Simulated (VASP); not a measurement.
The system is NaTaO2.

```
CELL_PARAMETERS angstrom
-2.33118 2.33118 2.87977
2.33118 -2.33118 2.87977
2.33118 2.33118 -2.87977
ATOMIC_POSITIONS crystal
Na 0.50000 0.50000 0.00000
Ta 0.25000 0.75000 0.50000
O 0.86731 0.86731 0.00000
O 0.13269 0.13269 0.00000
```

The cell was built by a generator and needn't be a form met in nature.

* Program: VASP 6.6.1
* Task: relaxation of cell and atoms
* Functional: PBE
* Potentials or basis: VASP PAW PBE potentials, release 64 (Na_pv, Ta_pv, O)
* Cutoff: 520 eV
* k mesh: 5 × 5 × 5
* Occupations: gaussian, width 0.15 eV
* Spin: no spin polarisation

At the start: pressure -0.2 GPa; volume 15.65 Å³/atom.

Problem. How do energy, volume and symmetry change on relaxing?

Solution. Over 12 steps the energy falls by 2202.9 meV/atom; space group I-4m2 (No. 119, to 0.05 Å).

Step by step:
```tsv
step	energy change (eV)	largest force (eV/Å)	pressure (GPa)	volume (Å³)
1	0.0000	2.2492	-0.21	62.60
2	-2.5375	5.0720	-5.30	62.10
3	-5.7156	3.1440	-8.89	60.78
4	-8.4733	0.4798	19.17	56.09
5	-8.5836	0.2291	-1.24	64.75
6	-8.7174	0.3319	6.74	61.02
7	-8.7995	0.2623	-2.25	63.09
8	-8.8092	0.1247	0.28	62.57
9	-8.8092	0.1357	-0.19	62.60
10	-8.8100	0.1130	0.04	62.53
11	-8.8107	0.0838	0.41	62.44
12	-8.8115	0.0775	0.02	62.58
```

Final structure:
```
Na Ta O
1.0
    -1.94553    1.94553    4.13310
     1.94553   -1.94553    4.13310
     1.94553    1.94553   -4.13310
Na Ta O
1 1 2
Direct
  0.50000 0.50000 0.00000
  0.25000 0.75000 0.50000
  0.78547 0.78547 0.00000
  0.21453 0.21453 0.00000
```

Run time: the PBE cell relaxation behind this (4 atoms in its input) took 36 s of wall time on 2 MPI ranks of Intel Xeon Platinum 8488C (Sapphire Rapids). Launch command: `mpirun -np 2 vasp_std > vasp.out`. The host was shared with other jobs, which can slow a run.
